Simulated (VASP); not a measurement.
All values below come from PBEsol GGA, VASP's PBE PAW potentials (set 64) (plane waves; VASP).

Input for VASP

**KPOINTS_OPT**
```
k-points along high-symmetry lines
15
Line-mode
Reciprocal
  0.000000   0.000000   0.000000 ! GAMMA
  0.500000   0.500000   0.000000 ! S

  0.000000   0.000000   0.000000 ! GAMMA
  0.000000   0.000000   0.500000 ! Z

  0.000000   0.000000   0.000000 ! GAMMA
  0.500000   0.000000   0.000000 ! X

  0.000000   0.000000   0.000000 ! GAMMA
  0.000000   0.500000   0.000000 ! Y

  0.000000   0.000000   0.000000 ! GAMMA
  0.500000   0.000000   0.500000 ! U

  0.000000   0.000000   0.000000 ! GAMMA
  0.000000   0.500000   0.500000 ! T

  0.500000   0.500000   0.000000 ! S
  0.500000   0.500000   0.500000 ! R

  0.000000   0.000000   0.500000 ! Z
  0.500000   0.500000   0.500000 ! R
```

### KPOINTS
```
Automatic mesh
0
Gamma
4 5 5
0 0 0
```

INCAR:
```
ALGO = Normal
EDIFF = 1E-6
ENCUT = 400
GGA = PS
ISIF = 2
ISMEAR = 0
LASPH = .TRUE.
LCHARG = .FALSE.
LMAXMIX = 4
LORBIT = 11
LREAL = .FALSE.
LWAVE = .TRUE.
NELM = 100
PREC = Accurate
SIGMA = 0.05
SYSTEM = Sn
```

### POSCAR
```
Sn
1
    6.3722028087     0.0000000000     0.0000000000
    0.0000000000     4.7147002298     0.0000000000
    0.0000000000     0.0000000000     4.6663029788
Sn
4
Direct
  0.9990420461   1.0000000000   1.0000000000
  0.2509579539   1.0000000000   0.5000000000
  0.4990420461   0.5000000000   0.5000000000
  0.7509579539   0.5000000000   0.0000000000
```

POTCAR, in this order: Sn_d (PBE.64 set). Program: vasp_std.

Output

**OSZICAR**
```
       N       E                     dE             d eps       ncg     rms          rms(c)
DAV:   1     0.504674592101E+03    0.50467E+03   -0.25359E+04  1791   0.210E+03
DAV:   2     0.468817187679E+02   -0.45779E+03   -0.45434E+03  1814   0.530E+02
DAV:   3    -0.146248501753E+02   -0.61507E+02   -0.61175E+02  2097   0.191E+02
DAV:   4    -0.169971322972E+02   -0.23723E+01   -0.23705E+01  2007   0.438E+01
DAV:   5    -0.170780821916E+02   -0.80950E-01   -0.80946E-01  2667   0.755E+00    0.445E+00
DAV:   6    -0.169423781110E+02    0.13570E+00   -0.87136E-02  2380   0.337E+00    0.257E+00
DAV:   7    -0.168750591267E+02    0.67319E-01   -0.12886E-01  1906   0.322E+00    0.242E-01
DAV:   8    -0.168773020199E+02   -0.22429E-02   -0.17186E-02  2093   0.144E+00    0.902E-02
DAV:   9    -0.168778632401E+02   -0.56122E-03   -0.94611E-04  2422   0.211E-01    0.329E-02
DAV:  10    -0.168778777483E+02   -0.14508E-04   -0.53655E-05  2277   0.439E-02    0.746E-03
DAV:  11    -0.168778818646E+02   -0.41163E-05   -0.64059E-06  1569   0.134E-02    0.197E-03
DAV:  12    -0.168778821893E+02   -0.32463E-06   -0.74918E-07  1426   0.642E-03
   1 F= -.16877882E+02 E0= -.16877819E+02  d E =-.127376E-03
       N       E                     dE             ncg
       N       E                     dE             ncg
       N       E                     dE             ncg
       N       E                     dE             ncg
       N       E                     dE             ncg
```

**OUTCAR**
```
------------------------ aborting loop because EDIFF is reached ----------------------------------------
  FORCE on cell =-STRESS in cart. coord.  units (eV):
  Direction    XX          YY          ZZ          XY          YZ          ZX
  --------------------------------------------------------------------------------------
  Total        0.1868188     -0.5094759     -0.0189577      0.0000000      0.0000000      0.0000000
  in kB        2.1350819     -5.8226087     -0.2166600      0.0000000      0.0000000      0.0000000
  external PRESSURE =      -1.3013956 kB  Pullay stress =       0.0000000 kB
  volume of cell :      140.19
      direct lattice vectors                 reciprocal lattice vectors
     6.372202809  0.000000000  0.000000000     0.156931603  0.000000000  0.000000000
     0.000000000  4.714700230  0.000000000     0.000000000  0.212102562  0.000000000
     0.000000000  0.000000000  4.666302979     0.000000000  0.000000000  0.214302416
 POSITION                                       TOTAL-FORCE (eV/Angst)
 -----------------------------------------------------------------------------------
      6.36610      0.00000      0.00000         0.004354      0.000000      0.000000
      1.59915      0.00000      2.33315        -0.004354      0.000000     -0.000000
      3.18000      2.35735      2.33315         0.004354     -0.000000      0.000000
      4.78526      2.35735      0.00000        -0.004354      0.000000     -0.000000
 -----------------------------------------------------------------------------------
    total drift:                                0.000000      0.000000      0.000000
  FREE ENERGIE OF THE ION-ELECTRON SYSTEM (eV)
  ---------------------------------------------------
  free  energy   TOTEN  =       -16.8778821893 eV

  energy  without entropy=      -16.8777548129  energy(sigma->0) =      -16.87781850

 total charge

# of ion       s       p       d       tot
------------------------------------------
    1        1.165   1.187   9.967  12.320
    2        1.165   1.187   9.967  12.320
    3        1.165   1.187   9.967  12.320
    4        1.165   1.187   9.967  12.320
--------------------------------------------------
tot          4.661   4.749  39.869  49.279
```
(Selected blocks of OUTCAR.)

File OUTCAR:
```
 val. band max:        5.2722875429   @ k =   0.0000   0.0000   0.0000

 cond. band min:       5.4188472166   @ k =   0.5000   0.0000   0.4000


 Fermi energy:         5.3355156548

 k-point     1 :       0.0000    0.0000    0.0000
  band No.  band energies     occupation
      1     -16.3624      2.00000
      2     -16.3556      2.00000
      3     -16.3250      2.00000
      4     -16.3209      2.00000
      5     -16.3104      2.00000
      6     -16.2639      2.00000
      7     -16.2603      2.00000
      8     -16.2290      2.00000
      9     -16.2258      2.00000
     10     -16.1048      2.00000
     11     -16.1047      2.00000
     12     -16.0530      2.00000
     13     -16.0448      2.00000
     14     -15.9877      2.00000
     15     -15.9779      2.00000
     16     -15.9757      2.00000
     17     -15.9539      2.00000
     18     -15.9528      2.00000
     19     -15.9184      2.00000
     20     -15.9107      2.00000
     21      -5.2312      2.00000
     22      -2.1434      2.00000
     23      -2.1099      2.00000
     24       2.6556      2.00000
     25       2.7516      2.00000
     26       4.3474      2.00000
     27       5.1932      1.99994
     28       5.2723      1.92628
     29       5.4789      0.00005
     30       5.7866      0.00000
     31       5.9232      0.00000
     32       7.2712      0.00000
     33       7.4098      0.00000

 k-point     2 :       0.2500    0.0000    0.0000
  band No.  band energies     occupation
      1     -16.3570      2.00000
      2     -16.3497      2.00000
      3     -16.3277      2.00000
      4     -16.3270      2.00000
      5     -16.3180      2.00000
      6     -16.2829      2.00000
      7     -16.2483      2.00000
      8     -16.2393      2.00000
      9     -16.1637      2.00000
     10     -16.1570      2.00000
     11     -16.1170      2.00000
     12     -16.0464      2.00000
     13     -16.0154      2.00000
     14     -15.9909      2.00000
     15     -15.9767      2.00000
...
```

Unless said otherwise, spin-orbit coupling is left out, though it shifts the bands of the heavy elements here.

The compound is Sn in the diamond structure, grey tin, stable below 13 °C. This cell is a strained (110) film, orthorhombic (Imma): relative to the cubic crystal it is compressed along [001] (the first axis) and stretched along the in-plane ⟨110⟩ direction (the second). The band edges printed are those on the 4×5×5 mesh; with the k-points along the lines included, there is no gap.
